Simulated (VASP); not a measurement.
Level of theory: PBE GGA, VASP's PBE PAW potentials (set 64) (plane waves; VASP).

Input for VASP

**INCAR**
```
ALGO = Normal
EDIFF = 1E-7
ENCUT = 530
GGA = PE
IBRION = 6
ISIF = 3
ISMEAR = 1
LASPH = T
LCHARG = F
LMAXMIX = 6
LREAL = F
LWAVE = F
NELM = 100
NFREE = 2
NSW = 1
POTIM = 0.015
PREC = Accurate
SIGMA = 0.1
SYSTEM = Te2Au
```

File KPOINTS:
```
Automatic mesh
0
gamma
8 8 6
0 0 0
```

### POSCAR
```
Te2Au
4.2315620
  0.5029964666   0.8642885478  -0.0002803099
  0.5029964666  -0.8642885478   0.0002803099
  0.0000000000  -0.0001828110  -1.2258695852
Te Au
2 1
Direct
  0.3152396078   0.6847603922   0.7104269139
  0.6847603922   0.3152396078   0.2895730861
  0.0000000000   0.0000000000   0.0000000000
```

POTCAR, in this order: Te Au (PBE.64 set). Program: vasp_std.

The resulting files:

### OUTCAR
```
 ion  position               nearest neighbor table
   1  0.315  0.685  0.710-   3 2.75   3 2.93   3 2.93   2 3.19   2 3.19   2 3.47
   2  0.685  0.315  0.290-   3 2.75   3 2.93   3 2.93   1 3.19   1 3.19   1 3.47
   3  0.000  0.000  0.000-   1 2.75   2 2.75   2 2.93   1 2.93   2 2.93   1 2.93
  LATTYP: Found a base centered monoclinic cell.
 ALAT       =     7.3145815369
 B/A-ratio  =     0.5819774443
 C/A-ratio  =     0.7091783973
 COS(beta)  =    -0.0001751968
 Subroutine PRICEL returns:
 Original cell was already a primitive cell.
 Subroutine GETGRP returns: Found  4 space group operations
The static configuration has the point symmetry C_2h.
The dynamic configuration has the point symmetry C_2h.
 Subroutine INISYM returns: Found  4 space group operations
 Subroutine IBZKPT returns following result:
 Found    114 irreducible k-points:

 Following reciprocal coordinates:
            Coordinates               Weight
  0.000000  0.000000  0.000000      1.000000
  0.125000 -0.000000 -0.000000      4.000000
  0.250000 -0.000000 -0.000000      4.000000
  0.375000 -0.000000  0.000000      4.000000
  0.500000 -0.000000 -0.000000      2.000000
  0.125000  0.125000  0.000000      2.000000
  0.250000  0.125000 -0.000000      4.000000
  0.375000  0.125000  0.000000      4.000000
  0.500000  0.125000  0.000000      4.000000
 -0.375000  0.125000  0.000000      4.000000
 -0.250000  0.125000  0.000000      4.000000
 -0.125000  0.125000  0.000000      2.000000
  0.250000  0.250000  0.000000      2.000000
  0.375000  0.250000  0.000000      4.000000
  0.500000  0.250000 -0.000000      4.000000
 -0.375000  0.250000  0.000000      4.000000
 -0.250000  0.250000  0.000000      2.000000
  0.375000  0.375000  0.000000      2.000000
  0.500000  0.375000 -0.000000      4.000000
 -0.375000  0.375000 -0.000000      2.000000
  0.500000  0.500000  0.000000      1.000000
  0.000000  0.000000  0.166667      2.000000
  0.125000 -0.000000  0.166667      4.000000
  0.250000 -0.000000  0.166667      4.000000
  0.375000 -0.000000  0.166667      4.000000
  0.500000 -0.000000  0.166667      4.000000
 -0.375000  0.000000  0.166667      4.000000
 -0.250000  0.000000  0.166667      4.000000
 -0.125000 -0.000000  0.166667      4.000000
  0.125000  0.125000  0.166667      4.000000
  0.250000  0.125000  0.166667      4.000000
  0.375000  0.125000  0.166667      4.000000
  0.500000  0.125000  0.166667      4.000000
 -0.375000  0.125000  0.166667      4.000000
 -0.250000  0.125000  0.166667      4.000000
 -0.125000  0.125000  0.166667      2.000000
  0.125000  0.250000  0.166667      4.000000
  0.250000  0.250000  0.166667      4.000000
  0.375000  0.250000  0.166667      4.000000
  0.500000  0.250000  0.166667      4.000000
 Subroutine IBZKPT_HF returns following result:
   k-points           NKPTS =    114   k-points in BZ     NKDIM =    114   number of bands    NBANDS=     15
   number of dos      NEDOS =    301   number of ions     NIONS =      3
   total plane-waves  NPLWV =  40960
   dimension x,y,z NGX =    32 NGY =   32 NGZ =   40
   dimension x,y,z NGXF=    64 NGYF=   64 NGZF=   80
   ions per type =               2   1
   PREC   = accura    normal or accurate (medium, high low for compatibility)
   ISTART =      0    job   : 0-new  1-cont  2-samecut
   ICHARG =      2    charge: 1-file 2-atom 10-const
   ISPIN  =      1    spin polarized calculation?
   LNONCOLLINEAR =      F non collinear calculations
   LSORBIT =      F    spin-orbit coupling
   INIWAV =      1    electr: 0-lowe 1-rand  2-diag
   ENCUT  =  530.0 eV  38.95 Ry    6.24 a.u.   7.94  7.94  9.74*2*pi/ulx,y,z
...
```

### OSZICAR
```
...
DAV:   1    -0.972860894984E+01    0.67556E-03   -0.20501E-01  3420   0.250E+00    0.132E-01
DAV:   2    -0.972914551702E+01   -0.53657E-03   -0.54841E-03  4092   0.463E-01    0.558E-02
DAV:   3    -0.972917052252E+01   -0.25006E-04   -0.48333E-05  3980   0.534E-02    0.289E-02
DAV:   4    -0.972919113487E+01   -0.20612E-04   -0.79130E-06  4281   0.201E-02    0.385E-03
DAV:   5    -0.972919212616E+01   -0.99129E-06   -0.65517E-07  3980   0.496E-03    0.215E-03
DAV:   6    -0.972919253357E+01   -0.40741E-06   -0.79138E-08  2151   0.189E-03    0.756E-04
DAV:   7    -0.972919260084E+01   -0.67276E-07   -0.19839E-08  1843   0.964E-04
  16 F= -.97291926E+01 E0= -.97295674E+01  d E =0.112454E-02
       N       E                     dE             d eps       ncg     rms          rms(c)
DAV:   1    -0.972830051587E+01    0.89202E-03   -0.41151E-01  3420   0.353E+00    0.223E-01
DAV:   2    -0.972927066797E+01   -0.97015E-03   -0.10960E-02  4085   0.654E-01    0.700E-02
DAV:   3    -0.972927861674E+01   -0.79488E-05   -0.98469E-05  3931   0.774E-02    0.413E-02
DAV:   4    -0.972928309820E+01   -0.44815E-05   -0.13423E-05  4226   0.278E-02    0.102E-02
DAV:   5    -0.972928347207E+01   -0.37386E-06   -0.65781E-07  4099   0.628E-03    0.582E-03
DAV:   6    -0.972928358541E+01   -0.11335E-06   -0.28106E-07  3091   0.367E-03    0.127E-03
DAV:   7    -0.972928361050E+01   -0.25093E-07   -0.23762E-08  1843   0.119E-03
  17 F= -.97292836E+01 E0= -.97296418E+01  d E =0.107469E-02
       N       E                     dE             d eps       ncg     rms          rms(c)
DAV:   1    -0.972861711398E+01    0.66647E-03   -0.20343E-01  3420   0.249E+00    0.165E-01
DAV:   2    -0.972907467967E+01   -0.45757E-03   -0.57249E-03  4148   0.484E-01    0.849E-02
DAV:   3    -0.972907139975E+01    0.32799E-05   -0.84879E-05  3784   0.849E-02    0.509E-02
DAV:   4    -0.972906996096E+01    0.14388E-05   -0.89380E-06  4304   0.244E-02    0.203E-02
DAV:   5    -0.972906942104E+01    0.53993E-06   -0.14904E-06  4008   0.889E-03    0.414E-03
DAV:   6    -0.972906931660E+01    0.10444E-06   -0.16534E-07  2214   0.287E-03    0.195E-03
DAV:   7    -0.972906927483E+01    0.41770E-07   -0.46942E-08  1815   0.168E-03
  18 F= -.97290693E+01 E0= -.97294782E+01  d E =0.122677E-02
       N       E                     dE             d eps       ncg     rms          rms(c)
DAV:   1    -0.972785700193E+01    0.12123E-02   -0.40171E-01  3420   0.352E+00    0.251E-01
DAV:   2    -0.972873968795E+01   -0.88269E-03   -0.12475E-02  4197   0.759E-01    0.142E-01
DAV:   3    -0.972874454079E+01   -0.48528E-05   -0.25521E-04  3672   0.156E-01    0.905E-02
DAV:   4    -0.972874833175E+01   -0.37910E-05   -0.16316E-05  4421   0.296E-02    0.389E-02
DAV:   5    -0.972875061616E+01   -0.22844E-05   -0.47099E-06  3798   0.205E-02    0.462E-03
DAV:   6    -0.972875074406E+01   -0.12790E-06   -0.37788E-07  3843   0.529E-03    0.398E-03
DAV:   7    -0.972875083282E+01   -0.88752E-07   -0.12666E-07  2025   0.239E-03
  19 F= -.97287508E+01 E0= -.97290745E+01  d E =0.971149E-03
       N       E                     dE             d eps       ncg     rms          rms(c)
DAV:   1    -0.972737794636E+01    0.13728E-02   -0.15429E+00  3420   0.752E+00    0.184E-01
DAV:   2    -0.972916206744E+01   -0.17841E-02   -0.18496E-02  4232   0.116E+00    0.939E-02
DAV:   3    -0.972906944203E+01    0.92625E-04   -0.34895E-04  3994   0.146E-01    0.671E-02
DAV:   4    -0.972901704023E+01    0.52402E-04   -0.18750E-04  4176   0.837E-02    0.213E-02
DAV:   5    -0.972901640249E+01    0.63774E-06   -0.11185E-05  4043   0.228E-02    0.703E-03
DAV:   6    -0.972901601088E+01    0.39161E-06   -0.22951E-06  3945   0.954E-03    0.254E-03
DAV:   7    -0.972901603989E+01   -0.29013E-07   -0.33862E-07  2913   0.352E-03
  20 F= -.97290160E+01 E0= -.97293805E+01  d E =0.109339E-02
       N       E                     dE             d eps       ncg     rms          rms(c)
DAV:   1    -0.972402377331E+01    0.49922E-02   -0.57852E+00  3420   0.143E+01    0.211E-01
DAV:   2    -0.972957356345E+01   -0.55498E-02   -0.55451E-02  3707   0.197E+00    0.134E-01
DAV:   3    -0.972936429623E+01    0.20927E-03   -0.94621E-04  4120   0.239E-01    0.110E-01
DAV:   4    -0.972901127482E+01    0.35302E-03   -0.12590E-03  4022   0.212E-01    0.250E-02
DAV:   5    -0.972901477585E+01   -0.35010E-05   -0.33615E-05  3868   0.400E-02    0.145E-02
DAV:   6    -0.972901608223E+01   -0.13064E-05   -0.70340E-06  3770   0.173E-02    0.494E-03
DAV:   7    -0.972901615901E+01   -0.76784E-07   -0.76291E-07  3756   0.706E-03
  21 F= -.97290162E+01 E0= -.97293806E+01  d E =0.109337E-02
       N       E                     dE             d eps       ncg     rms          rms(c)
DAV:   1    -0.972616933740E+01    0.28467E-02   -0.28905E+00  3420   0.102E+01    0.160E-01
DAV:   2    -0.972884428224E+01   -0.26749E-02   -0.26860E-02  3714   0.139E+00    0.758E-02
DAV:   3    -0.972875801607E+01    0.86266E-04   -0.47961E-04  4169   0.172E-01    0.530E-02
DAV:   4    -0.972866307650E+01    0.94940E-04   -0.41317E-04  3931   0.123E-01    0.125E-02
DAV:   5    -0.972865812975E+01    0.49467E-05   -0.14912E-05  3791   0.265E-02    0.724E-03
DAV:   6    -0.972865557755E+01    0.25522E-05   -0.63967E-06  4183   0.150E-02    0.279E-03
DAV:   7    -0.972865464552E+01    0.93203E-06   -0.10663E-06  4127   0.641E-03    0.561E-04
DAV:   8    -0.972865455830E+01    0.87223E-07   -0.60334E-08  1850   0.163E-03
  22 F= -.97286546E+01 E0= -.97290188E+01  d E =0.109264E-02
       N       E                     dE             d eps       ncg     rms          rms(c)
DAV:   1    -0.972352634480E+01    0.51283E-02   -0.57462E+00  3420   0.144E+01    0.277E-01
DAV:   2    -0.972908166958E+01   -0.55553E-02   -0.55312E-02  3609   0.196E+00    0.124E-01
DAV:   3    -0.972886086714E+01    0.22080E-03   -0.10653E-03  4169   0.254E-01    0.915E-02
DAV:   4    -0.972865279457E+01    0.20807E-03   -0.95058E-04  3945   0.188E-01    0.212E-02
DAV:   5    -0.972865437705E+01   -0.15825E-05   -0.20518E-05  3665   0.338E-02    0.112E-02
DAV:   6    -0.972865445329E+01   -0.76240E-07   -0.62940E-06  3910   0.160E-02    0.596E-03
DAV:   7    -0.972865448408E+01   -0.30789E-07   -0.66722E-07  3777   0.696E-03
  23 F= -.97286545E+01 E0= -.97290187E+01  d E =0.109263E-02
       N       E                     dE             d eps       ncg     rms          rms(c)
DAV:   1    -0.972633962258E+01    0.23148E-02   -0.28698E+00  3420   0.102E+01    0.235E-01
DAV:   2    -0.972906691099E+01   -0.27273E-02   -0.27393E-02  3679   0.139E+00    0.873E-02
DAV:   3    -0.972894693068E+01    0.11998E-03   -0.57287E-04  4127   0.185E-01    0.661E-02
DAV:   4    -0.972887419956E+01    0.72731E-04   -0.38221E-04  3882   0.119E-01    0.185E-02
DAV:   5    -0.972887419717E+01    0.23972E-08   -0.93147E-06  3756   0.219E-02    0.650E-03
DAV:   6    -0.972887381063E+01    0.38654E-06   -0.52768E-06  3945   0.139E-02    0.445E-03
DAV:   7    -0.972887376834E+01    0.42283E-07   -0.36156E-07  3651   0.480E-03
  24 F= -.97288738E+01 E0= -.97292398E+01  d E =0.109802E-02
       N       E                     dE             d eps       ncg     rms          rms(c)
DAV:   1    -0.972383260322E+01    0.50412E-02   -0.57831E+00  3420   0.143E+01    0.396E-01
DAV:   2    -0.972942431212E+01   -0.55917E-02   -0.56977E-02  3931   0.200E+00    0.141E-01
DAV:   3    -0.972905512637E+01    0.36919E-03   -0.13460E-03  4148   0.273E-01    0.105E-01
DAV:   4    -0.972887565310E+01    0.17947E-03   -0.89532E-04  3931   0.179E-01    0.322E-02
DAV:   5    -0.972887410465E+01    0.15485E-05   -0.21430E-05  3742   0.328E-02    0.125E-02
DAV:   6    -0.972887376419E+01    0.34046E-06   -0.67655E-06  4029   0.160E-02    0.596E-03
DAV:   7    -0.972887376293E+01    0.12569E-08   -0.41745E-07  3917   0.510E-03
  25 F= -.97288738E+01 E0= -.97292398E+01  d E =0.109801E-02
```

File OUTCAR:
```
------------------------ aborting loop because EDIFF is reached ----------------------------------------
  FORCE on cell =-STRESS in cart. coord.  units (eV):
  Direction    XX          YY          ZZ          XY          YZ          ZX
  --------------------------------------------------------------------------------------
  Total       -0.0146903      0.0205555      0.0258860      0.0000000      0.0115034      0.0000000
  in kB       -0.2914340      0.4077924      0.5135417      0.0000000      0.2282112      0.0000000
  external PRESSURE =       0.2099667 kB  Pullay stress =       0.0000000 kB
  volume of cell :       80.76
      direct lattice vectors                 reciprocal lattice vectors
     2.128460734  3.657290576 -0.001186149     0.234911545  0.136713221 -0.000020388
     2.128460734 -3.657290576  0.001186149     0.234911545 -0.136713221  0.000020388
     0.000000000 -0.000773576 -5.187343154     0.000000000 -0.000062522 -0.192776904
 POSITION                                       TOTAL-FORCE (eV/Angst)
 -----------------------------------------------------------------------------------
      2.12846     -1.35199     -3.68479         0.000000     -0.016283     -0.028070
      2.12846      1.35122     -1.50255         0.000000     -0.010050     -0.050955
      0.00000      0.00000     -0.01500         0.000000      0.026333      0.079025
 -----------------------------------------------------------------------------------
    total drift:                                0.000000      0.000062     -0.000476
  FREE ENERGIE OF THE ION-ELECTRON SYSTEM (eV)
  ---------------------------------------------------
  free  energy   TOTEN  =        -9.7288737629 eV

  energy  without entropy=       -9.7299717694  energy(sigma->0) =       -9.72923977

   1 f  =    4.259763 THz    26.764882 2PiTHz  142.090408 cm-1    17.616957 meV
             X         Y         Z           dx          dy          dz
      2.128461 -1.351994 -3.684790     0.000000    0.402368    0.236560
      2.128461  1.351221 -1.502553     0.000000    0.402368    0.236560
      0.000000  0.000000  0.000000    -0.000000   -0.647630   -0.380597

   2 f  =    3.767466 THz    23.671688 2PiTHz  125.669142 cm-1    15.580981 meV
             X         Y         Z           dx          dy          dz
      2.128461 -1.351994 -3.684790     0.000000    0.090014    0.701354
      2.128461  1.351221 -1.502553     0.000000   -0.090014   -0.701354
      0.000000  0.000000  0.000000    -0.000000    0.000000    0.000000

   3 f  =    3.056775 THz    19.206283 2PiTHz  101.963034 cm-1    12.641799 meV
             X         Y         Z           dx          dy          dz
      2.128461 -1.351994 -3.684790     0.000000    0.236721   -0.402819
      2.128461  1.351221 -1.502553     0.000000    0.236721   -0.402819
      0.000000  0.000000  0.000000    -0.000000   -0.380397    0.647069

   4 f  =    2.971229 THz    18.668780 2PiTHz   99.109516 cm-1    12.288008 meV
             X         Y         Z           dx          dy          dz
      2.128461 -1.351994 -3.684790     0.466788   -0.000000    0.000000
      2.128461  1.351221 -1.502553     0.466788   -0.000000    0.000000
      0.000000  0.000000  0.000000    -0.751145    0.000000   -0.000000

   5 f  =    1.560588 THz     9.805462 2PiTHz   52.055605 cm-1     6.454070 meV
             X         Y         Z           dx          dy          dz
      2.128461 -1.351994 -3.684790     0.707107    0.000000    0.000000
      2.128461  1.351221 -1.502553    -0.707107   -0.000000   -0.000000
      0.000000  0.000000  0.000000    -0.000000   -0.000000   -0.000000

   6 f  =    0.866822 THz     5.446405 2PiTHz   28.914080 cm-1     3.584887 meV
             X         Y         Z           dx          dy          dz
      2.128461 -1.351994 -3.684790     0.000000   -0.701354    0.090014
      2.128461  1.351221 -1.502553    -0.000000    0.701354   -0.090014
      0.000000  0.000000  0.000000     0.000000   -0.000000    0.000000

   7 f/i=    0.000463 THz     0.002911 2PiTHz    0.015455 cm-1     0.001916 meV
             X         Y         Z           dx          dy          dz
      2.128461 -1.351994 -3.684790    -0.000000    0.482600    0.221902
      2.128461  1.351221 -1.502553    -0.000000    0.482600    0.221902
      0.000000  0.000000  0.000000    -0.000000    0.599732    0.275745

   8 f/i=    0.000527 THz     0.003310 2PiTHz    0.017570 cm-1     0.002178 meV
             X         Y         Z           dx          dy          dz
      2.128461 -1.351994 -3.684790    -0.531140   -0.000000   -0.000000
      2.128461  1.351221 -1.502553    -0.531140   -0.000000   -0.000000
      0.000000  0.000000  0.000000    -0.660137   -0.000000   -0.000000

   9 f/i=    0.003105 THz     0.019508 2PiTHz    0.103566 cm-1     0.012841 meV
             X         Y         Z           dx          dy          dz
      2.128461 -1.351994 -3.684790    -0.000000   -0.221721    0.482219
      2.128461  1.351221 -1.502553    -0.000000   -0.221721    0.482219
      0.000000  0.000000  0.000000    -0.000000   -0.276036    0.600344

 ELASTIC MODULI CONTR FROM IONIC RELAXATION (kBar)
 Direction    XX          YY          ZZ          XY          YZ          ZX
 --------------------------------------------------------------------------------
 XX        -285.5351   -701.9020   -411.5844      0.0000    -94.8866      0.0000
 YY        -701.9020  -1728.9427  -1015.6400      0.0000   -224.9853      0.0000
 ZZ        -411.5844  -1015.6400   -597.5533      0.0000   -127.6767      0.0000
 XY           0.0000      0.0000      0.0000    -60.3548     -0.0000     -8.5686
 YZ         -94.8866   -224.9853   -127.6767     -0.0000    -50.8917     -0.0000
 ZX           0.0000      0.0000      0.0000     -8.5686     -0.0000     -1.2165
 --------------------------------------------------------------------------------

 TOTAL ELASTIC MODULI (kBar)
 Direction    XX          YY          ZZ          XY          YZ          ZX
 --------------------------------------------------------------------------------
 XX         655.1223   -245.1008    167.7751      0.0000   -234.3346      0.0000
 YY        -245.1008   -410.3488   -449.1279      0.0000     72.1195      0.0000
 ZZ         167.7751   -449.1279    321.7951      0.0000    -80.4439      0.0000
 XY           0.0000      0.0000      0.0000    248.6990     -0.0000   -151.9921
 YZ        -234.3346     72.1195    -80.4439     -0.0000    384.1194     -0.0000
 ZX           0.0000      0.0000      0.0000   -151.9921     -0.0000    399.0674
 --------------------------------------------------------------------------------
```
(Selected blocks of OUTCAR.)

Tensors are in the Cartesian frame of the cell as typed. Finite-difference elastic constants of metals are sensitive to mesh and smearing; shear constants can be off by tens of GPa.

The compound is Te2Au in the sg12 structure. It was relaxed first. The electron count is odd and the run is not spin-polarised, which forces a metal.
